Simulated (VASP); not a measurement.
# HfF4 (Pm-3m) in VASP: notebook

The runs below take HfF4 through single point, relaxation of cell and atoms, with PBE.

Program: VASP 6.6.1. These are calculated values, not measurements. Logs are shortened: lines on timing, memory, paths and dates and some standing lists are left out, and cuts for length are marked.

## Step 1: The cell of the first run

Symmetry: Pm-3m, No. 221, cubic system. The conventional cell has a = 3.937 Å, b = 3.937 Å, c = 3.937 Å, α = 90.00°, β = 90.00°, γ = 90.00°. Hf (site symmetry m-3m) has 20 F at 2.78 to 3.41 Å within 3.7 Å. F (site symmetry 4/mmm) has 2 F at 1.97 Å within 2.6 Å. Within 2.6 Å of F (site symmetry m-3m) lie 6 F at 1.97 Å.

The cell was built from a structure type or drawn by symmetry, and may not be a known phase.

## Step 2: Single point, PBE

File INCAR:

```
SYSTEM = HfF4
PREC     = Accurate       ! precision mode
ENCUT    = 520            ! plane-wave cutoff, eV
EDIFF    = 1E-7           ! SCF threshold, eV
ISMEAR   = 0              ! smearing method
SIGMA    = 0.1            ! smearing width, eV
LREAL    = .False.        ! projectors in reciprocal space
LASPH    = .True.         ! aspherical terms in the spheres
NELM     = 100            ! most SCF steps
ALGO     = Normal         ! electronic algorithm
ISIF     = 2              ! what is computed and relaxed
LWAVE    = .False.        ! write WAVECAR
LCHARG   = .False.        ! write CHGCAR
GGA      = PE             ! functional
NBANDS   = 27             ! bands
```

File KPOINTS:

```
Automatic mesh
0
Gamma
  10 10 10
  0 0 0
```

File POSCAR:

```
HfF4
1.0
    3.9372912566      0.0000000000      0.0000000000
    0.0000000000      3.9372912566      0.0000000000
    0.0000000000      0.0000000000      3.9372912566
Hf F
1 4
Direct
    0.5000000000      0.5000000000      0.5000000000
    0.5000000000      0.0000000000      0.0000000000
    0.0000000000      0.5000000000      0.0000000000
    0.0000000000      0.0000000000      0.5000000000
    0.0000000000      0.0000000000      0.0000000000
```

Potentials or basis: VASP PAW PBE potentials, release 64 (Hf_pv, F).

The run is started by

```sh
$ cat potpaw_PBE.64/Hf_pv/POTCAR potpaw_PBE.64/F/POTCAR > POTCAR
$ mpirun -np 1 vasp_std > vasp.out
```

OUTCAR:

```text
SYSTEM = HfF4
   PREC = Accurate
   ENCUT = 520
   EDIFF = 1E-7
   ISMEAR = 0
   LREAL = .False.
   LASPH = .True.
   NELM = 100
   ISIF = 2
   GGA = PE

 ion  position               nearest neighbor table
   1  0.500  0.500  0.500-   2 2.78   3 2.78   4 2.78   2 2.78   3 2.78   2 2.78   4 2.78   2 2.78
                             3 2.78   4 2.78   3 2.78   4 2.78
   2  0.500  0.000  0.000-   1 2.78   1 2.78   1 2.78   1 2.78
   3  0.000  0.500  0.000-   1 2.78   1 2.78   1 2.78   1 2.78
   4  0.000  0.000  0.500-   1 2.78   1 2.78   1 2.78   1 2.78
   5  0.000  0.000  0.000-

  LATTYP: Found a simple cubic cell.
 ALAT       =     3.9372912566

  Lattice vectors:

 A1 = (   3.9372912566,   0.0000000000,   0.0000000000)
 A2 = (   0.0000000000,   3.9372912566,   0.0000000000)
 A3 = (   0.0000000000,   0.0000000000,   3.9372912566)

Analysis of symmetry for initial positions (statically):
=====================================================================
 Subroutine PRICEL returns:
 Original cell was already a primitive cell.

 Routine SETGRP: Setting up the symmetry group for a
 simple cubic supercell.

 Subroutine GETGRP returns: Found 48 space group operations
 (whereof 48 operations were pure point group operations)
 out of a pool of 48 trial point group operations.

The static configuration has the point symmetry O_h .

Analysis of symmetry for dynamics (positions and initial velocities):
=====================================================================
 Subroutine PRICEL returns:
 Original cell was already a primitive cell.

 Routine SETGRP: Setting up the symmetry group for a
 simple cubic supercell.

 Subroutine GETGRP returns: Found 48 space group operations
 (whereof 48 operations were pure point group operations)
 out of a pool of 48 trial point group operations.

The dynamic configuration has the point symmetry O_h .

 Subroutine INISYM returns: Found 48 space group operations
 (whereof 48 operations are pure point group operations),
 and found     1 'primitive' translations

----------------------------------------------------------------------------------------

                                     Primitive cell

  volume of cell :      61.0369

  direct lattice vectors                    reciprocal lattice vectors
     3.937291257  0.000000000  0.000000000     0.253981719  0.000000000  0.000000000
     0.000000000  3.937291257  0.000000000     0.000000000  0.253981719  0.000000000
     0.000000000  0.000000000  3.937291257     0.000000000  0.000000000  0.253981719

  length of vectors
     3.937291257  3.937291257  3.937291257     0.253981719  0.253981719  0.253981719

  position of ions in fractional coordinates (direct lattice)
     0.500000000  0.500000000  0.500000000
     0.500000000  0.000000000  0.000000000
     0.000000000  0.500000000  0.000000000
     0.000000000  0.000000000  0.500000000
     0.000000000  0.000000000  0.000000000

  ion indices of the primitive-cell ions
   primitive index   ion index
                 1           1
                 2           2
                 3           3
                 4           4
                 5           5

----------------------------------------------------------------------------------------

 KPOINTS: Automatic mesh

Automatic generation of k-mesh.
 Grid dimensions read from file:
 generate k-points for:   10   10   10

 Generating k-lattice:

  Cartesian coordinates                     Fractional coordinates (reciprocal lattice)
     0.025398172  0.000000000  0.000000000     0.100000000  0.000000000  0.000000000
     0.000000000  0.025398172  0.000000000     0.000000000  0.100000000  0.000000000
     0.000000000  0.000000000  0.025398172     0.000000000  0.000000000  0.100000000

  Length of vectors
     0.025398172  0.025398172  0.025398172

  Shift w.r.t. Gamma in fractional coordinates (k-lattice)
     0.000000000  0.000000000  0.000000000

 Subroutine IBZKPT returns following result:
 ===========================================

 Found     56 irreducible k-points:

 Following reciprocal coordinates:
            Coordinates               Weight
  0.000000  0.000000  0.000000      1.000000
  0.100000  0.000000  0.000000      6.000000
  0.200000  0.000000  0.000000      6.000000
  0.300000  0.000000  0.000000      6.000000
  0.400000  0.000000  0.000000      6.000000
  0.500000  0.000000  0.000000      3.000000
[... 16 lines left out ...]
  0.200000  0.100000  0.100000     24.000000
  0.300000  0.100000  0.100000     24.000000
 [... further k-points ...]
   k-points           NKPTS =     56   k-points in BZ     NKDIM =     56   number of bands    NBANDS=     27
   number of dos      NEDOS =    301   number of ions     NIONS =      5
   total plane-waves  NPLWV =  27000
   dimension x,y,z NGX =    30 NGY =   30 NGZ =   30
   dimension x,y,z NGXF=    60 NGYF=   60 NGZF=   60
   ions per type =               1   4
   NGX,Y,Z   is equivalent  to a cutoff of  12.67, 12.67, 12.67 a.u.
   NGXF,Y,Z  is equivalent  to a cutoff of  25.33, 25.33, 25.33 a.u.
 SYSTEM =  HfF4
   PREC   = accura    normal or accurate (medium, high low for compatibility)
   ISTART =      0    job   : 0-new  1-cont  2-samecut
   ICHARG =      2    charge: 1-file 2-atom 10-const
   ISPIN  =      1    spin polarized calculation?
   LNONCOLLINEAR =      F non collinear calculations
   LSORBIT =      F    spin-orbit coupling
   LASPH  =      T    aspherical Exc in radial PAW
   ENCUT  =  520.0 eV  38.22 Ry    6.18 a.u.   7.32  7.32  7.32*2*pi/ulx,y,z
   NELM   =    100;   NELMIN=  2; NELMDL= -5     # of ELM steps
   EDIFF  = 0.1E-06   stopping-criterion for ELM
   LREAL  =      F    real-space projection
   EDIFFG = 0.1E-05   stopping-criterion for IOM
   NSW    =      0    number of steps for IOM
   IBRION =     -1    ionic relax: 0-MD 1-quasi-New 2-CG
   NFREE  =      0    steps in history (QN), initial steepest desc. (CG)
   ISIF   =      2    stress and relaxation
   ISYM   =      2    0-nonsym 1-usesym 2-fastsym
   POTIM  = 0.5000    time-step for ionic-motion
   TEBEG  =    0.0;   TEEND  =   0.0 temperature during run
   PSTRESS=    0.0 pullay stress
   NELECT =      38.0000    total number of electrons
   NUPDOWN=      -1.0000    fix difference up-down
   EMIN   =  10.00;   EMAX   =-10.00  energy-range for DOS
   EFERMI =   0.00;   METHOD = LEGACY
   ISMEAR =     0;   SIGMA  =   0.10  broadening in eV -4-tet -1-fermi 0-gaus
   EFERMI_NEDOS =   21; number of points for ismear=-14 and -15
   IALGO  =     38    algorithm
   IMIX   =      4    mixing-type and parameters
     AMIX     =   0.40;   BMIX     =  1.00
     AMIX_MAG =   1.60;   BMIX_MAG =  1.00
  volume/ion in A,a.u.               =      12.21        82.38
  Fermi-wavevector in a.u.,A,eV,Ry     =   1.397886  2.641622 26.586952  1.954086
  Thomas-Fermi vector in A             =   2.521098
   LORBIT       =      0    0 simple, 1 ext, 2 COOP (PROOUT), +10 PAW based schemes
   GGA     = PE    functional components
   LHFCALC =     F    Hartree Fock is set to
   AEXX    =    0.0000 exact exchange contribution
   IVDW    =     0    specifies the selected vdW correction
   LEPSILON=     F    determine dielectric tensor
   LRPA    =     F    only Hartree local field effects (RPA)
 non-spin polarized calculation
 Gauss-broadening in eV      SIGMA  =   0.10
  energy-cutoff  :      520.00
  volume of cell :       61.04
 maximum number of plane-waves:      1657
 NGX is ok and might be reduce to    30
   NGX = 15   NGY = 15   NGZ = 15

 number of electron      37.9999961 magnetization

 Free energy of the ion-electron system (eV)
  ---------------------------------------------------
  ext. energy  EPLUGINS =         0.00000000
  ---------------------------------------------------
  free energy    TOTEN  =       -20.78859168 eV

  energy without entropy =      -20.74782429  energy(sigma->0) =      -20.76820798

 E-fermi :   3.5365     XC(G=0): -10.5986

 val. band max:        3.5185229743   @ k =   0.4000   0.1000   0.0000
 cond. band min:       3.5374291220   @ k =   0.5000   0.1000   0.1000
 fundamental gap:      0.0189061477
 Fermi energy:         3.5365090557

 k-point     1 :       0.0000    0.0000    0.0000
  band No.  band energies     occupation
      1     -30.6784      2.00000
      2     -30.6784      2.00000
      3     -30.6784      2.00000
      4     -21.4024      2.00000
      5     -19.6983      2.00000
      6     -19.6983      2.00000
[... 19 lines left out ...]
     26      12.3768      0.00000
     27      14.8400      0.00000

 k-point     2 :       0.1000    0.0000    0.0000
  band No.  band energies     occupation
      1     -30.6822      2.00000
      2     -30.6782      2.00000
      3     -30.6782      2.00000
      4     -21.3693      2.00000
      5     -19.7176      2.00000
      6     -19.6970      2.00000
[... 19 lines left out ...]
     26      12.3764      0.00000
     27      14.0847      0.00000

 k-point     3 :       0.2000    0.0000    0.0000
  band No.  band energies     occupation
      1     -30.6921      2.00000
      2     -30.6774      2.00000
      3     -30.6774      2.00000
      4     -21.2764      2.00000
      5     -19.7759      2.00000
      6     -19.6927      2.00000
[... 19 lines left out ...]
     26      12.3616      0.00000
     27      12.5059      0.00000

 k-point     4 :       0.3000    0.0000    0.0000
  band No.  band energies     occupation
      1     -30.7042      2.00000
      2     -30.6765      2.00000
      3     -30.6765      2.00000
      4     -21.1446      2.00000
      5     -19.8678      2.00000
      6     -19.6877      2.00000
[... 19 lines left out ...]
     26      10.6816      0.00000
     27      12.3791      0.00000

 k-point     5 :       0.4000    0.0000    0.0000
  band No.  band energies     occupation
      1     -30.7140      2.00000
      2     -30.6758      2.00000
      3     -30.6758      2.00000
      4     -21.0149      2.00000
      5     -19.9675      2.00000
      6     -19.6831      2.00000
[... 19 lines left out ...]
     26       8.9462      0.00000
     27      12.3786      0.00000

 k-point     6 :       0.5000    0.0000    0.0000
  band No.  band energies     occupation
      1     -30.7177      2.00000
      2     -30.6755      2.00000
      3     -30.6755      2.00000
      4     -20.9562      2.00000
      5     -20.0153      2.00000
      6     -19.6817      2.00000
[... 444 lines left out ...]
      1     -30.7109      2.00000
      2     -30.7109      2.00000
      3     -30.6726      2.00000
      4     -20.4983      2.00000
      5     -19.9681      2.00000
      6     -19.9681      2.00000
[... 19 lines left out ...]
     26       9.5294      0.00000
     27       9.5294      0.00000

 k-point    22 :       0.1000    0.1000    0.1000
  band No.  band energies     occupation
      1     -30.6823      2.00000
      2     -30.6812      2.00000
      3     -30.6812      2.00000
      4     -21.3039      2.00000
      5     -19.7241      2.00000
      6     -19.7241      2.00000
[... 19 lines left out ...]
     26      12.3757      0.00000
     27      13.8967      0.00000

 k-point    23 :       0.2000    0.1000    0.1000
  band No.  band energies     occupation
      1     -30.6913      2.00000
      2     -30.6810      2.00000
      3     -30.6804      2.00000
      4     -21.2126      2.00000
      5     -19.7781      2.00000
      6     -19.7208      2.00000
[... 19 lines left out ...]
     26      12.3567      0.00000
     27      12.4831      0.00000

 k-point    24 :       0.3000    0.1000    0.1000
  band No.  band energies     occupation
      1     -30.7032      2.00000
      2     -30.6800      2.00000
      3     -30.6794      2.00000
      4     -21.0816      2.00000
      5     -19.8646      2.00000
      6     -19.7164      2.00000
[... 19 lines left out ...]
     26      10.7454      0.00000
     27      12.3786      0.00000

 [... further k-points ...]
[... 5 lines left out ...]
  --------------------------------------------------------------------------------------
  -------------------------------------------------------------------------------------
  Total       -0.3196042     -0.3196042     -0.3196042     -0.0000000     -0.0000000     -0.0000000
  in kB       -8.3893911     -8.3893911     -8.3893911     -0.0000000     -0.0000000     -0.0000000
  external PRESSURE =      -8.3893911 kB  Pullay stress =       0.0000000 kB

 VOLUME and BASIS-vectors are now :
 -----------------------------------------------------------------------------
  energy-cutoff  :      520.00
  volume of cell :       61.04
      direct lattice vectors                 reciprocal lattice vectors
     3.937291257  0.000000000  0.000000000     0.253981719  0.000000000  0.000000000
     0.000000000  3.937291257  0.000000000     0.000000000  0.253981719  0.000000000
     0.000000000  0.000000000  3.937291257     0.000000000  0.000000000  0.253981719

 POSITION                                       TOTAL-FORCE (eV/Angst)
 -----------------------------------------------------------------------------------
      1.96865      1.96865      1.96865         0.000000      0.000000      0.000000
      1.96865      0.00000      0.00000         0.000000      0.000000      0.000000
      0.00000      1.96865      0.00000         0.000000      0.000000      0.000000
      0.00000      0.00000      1.96865         0.000000      0.000000      0.000000
      0.00000      0.00000      0.00000         0.000000      0.000000      0.000000
 -----------------------------------------------------------------------------------
    total drift:                                0.000000     -0.000000      0.000000

  FREE ENERGIE OF THE ION-ELECTRON SYSTEM (eV)
  ---------------------------------------------------
  free  energy   TOTEN  =       -20.7885916775 eV

  energy  without entropy=      -20.7478242885  energy(sigma->0) =      -20.76820798
```

Run time: 98 s. Hardware: 1 thread of Intel Xeon Platinum 8488C (Sapphire Rapids), shared host; peak memory 0.21 GiB.

Results:

| Property | Result |
| --- | --- |
| Free energy | -20.7886 eV |
| Pressure | -0.8 GPa |
| Band gap on the k mesh | zero (bands 19 and 20 overlap by 0.44 eV) |

Caveat: spin-orbit coupling is left out, which moves the levels of the heavy elements.

## Step 3: Relaxation of cell and atoms, PBE

This run uses another cell than the first one, of 12.12 Å³/atom.

File INCAR:

```
  PREC = Accurate
  ENCUT = 600
  EDIFF = 1E-7
  ISMEAR = 0
  SIGMA = 0.1
  LREAL = False
  LASPH = True
  NELM = 100
  ALGO = Normal
  ISIF = 3
  LWAVE = False
  LCHARG = False
  GGA = PE
  IBRION = 2
  NSW = 100
  EDIFFG = -0.01
```

File KPOINTS:

```
Automatic mesh
0
Gamma
  10 10 10
```

Edit POSCAR of step 2 so:

```diff
@@ -2,5 +2,5 @@
 1.0
-    3.9372912566      0.0000000000      0.0000000000
-    0.0000000000      3.9372912566      0.0000000000
-    0.0000000000      0.0000000000      3.9372912566
+    3.9283384492      0.0000000000      0.0000000000
+    0.0000000000      3.9283384492      0.0000000000
+    0.0000000000      0.0000000000      3.9283384492
 Hf F
```

Potentials or basis: VASP PAW PBE potentials, release 64 (Hf_pv, F).

The run is started by

```sh
$ cat potpaw_PBE.64/Hf_pv/POTCAR potpaw_PBE.64/F/POTCAR > POTCAR
$ mpirun -np 1 vasp_std > vasp.out
```

It took 2.7 min on 1 thread of Intel Xeon Platinum 8488C (Sapphire Rapids), shared host; peak memory 0.23 GiB.

The run converged. Its results:

| Quantity | Value |
| --- | --- |
| Free energy | -20.7960 eV |
| Relaxed volume | 12.09 Å³/atom |
| Relaxed cell | a = 3.925 Å, b = 3.925 Å, c = 3.925 Å, α = 90.00°, β = 90.00°, γ = 90.00° |
| Space group after relaxing (to 0.1 Å) | Pm-3m (No. 221) |
| Energy gained by relaxing | 0.0 meV/atom |
| Ionic steps | 2 |
| Pressure after relaxing | 0.0 GPa |
| Band gap on the k mesh | zero (bands 19 and 20 overlap by 0.44 eV) |

Step by step:
| step | energy change (eV) | largest force (eV/Å) | pressure (GPa) | volume (Å³) |
| --- | --- | --- | --- | --- |
| 1 | 0.0000 | 0.0000 | -0.24 | 60.62 |
| 2 | -0.0001 | 0.0000 | 0.00 | 60.46 |

Final structure:
```
Hf F
1.0
     3.92488    0.00000    0.00000
     0.00000    3.92488    0.00000
     0.00000    0.00000    3.92488
Hf F
1 4
Direct
  0.50000 0.50000 0.50000
  0.50000 0.00000 0.00000
  0.00000 0.50000 0.00000
  0.00000 0.00000 0.50000
  0.00000 0.00000 0.00000
```

Levels at points of the mesh, in eV from the Fermi level:
```
           k point  band 15  band 16  band 17  band 18  band 19  band 20  band 21  band 22  band 23
(0.00, 0.00, 0.00)    -4.63    -4.63    -1.29    -1.09    -1.09     0.21     0.21     0.21     0.58
(0.50, 0.00, 0.00)    -4.99    -4.10    -2.39    -0.05     0.17     0.17     0.19     0.67     1.51
(0.50, 0.50, 0.00)    -4.38    -3.84    -2.57    -2.57     0.16     0.45     0.51     1.47     1.47
(0.50, 0.50, 0.50)    -3.83    -3.83    -2.95    -2.95    -2.95     0.28     0.28     0.28     1.16
```

Caveat: spin-orbit coupling is left out, which moves the levels of the heavy elements.

## Step 4: Single point, PBE

File INCAR:

```
SYSTEM = HfF4
ALGO = Normal ; EDIFF = 1E-7
ENCUT = 520 ; GGA = PE
ISIF = 2 ; ISMEAR = 0
LASPH = .TRUE. ; LCHARG = .FALSE.
LREAL = .FALSE. ; LWAVE = .FALSE.
NBANDS = 49 ; NELM = 100
PREC = Accurate ; SIGMA = 0.2
```

File KPOINTS:

```
k-points
0
G
  6 6 4
  0 0 0
```

File POSCAR:

```
HfF4
1.0
   -3.9372912566      0.0000000000      0.0000000000
    0.0000000000      0.0000000000     -3.9372912566
    0.0000000000     -7.8745825132      0.0000000000
Hf F
2 8
Direct
    0.5000000000      0.5000000000      0.7500000000
    0.5000000000      0.5000000000      0.2500000000
    0.5000000000      1.0000000000      1.0000000000
    0.5000000000      1.0000000000      0.5000000000
    1.0000000000      1.0000000000      0.7500000000
    1.0000000000      1.0000000000      0.2500000000
    1.0000000000      0.5000000000      0.5000000000
    1.0000000000      0.5000000000      0.0000000000
    1.0000000000      0.0000000000      1.0000000000
    1.0000000000      0.0000000000      0.5000000000
```

The run is started by

```sh
$ cat potpaw_PBE.64/Hf_pv/POTCAR potpaw_PBE.64/F/POTCAR > POTCAR
$ mpirun -np 1 vasp_std > vasp.out
```

It took 6.8 min on 1 thread of Intel Xeon Platinum 8488C (Sapphire Rapids), shared host; peak memory 0.29 GiB.

The run converged, but its numbers aren't listed here, since they failed a check.

Caveat: spin-orbit coupling is left out, which moves the levels of the heavy elements.
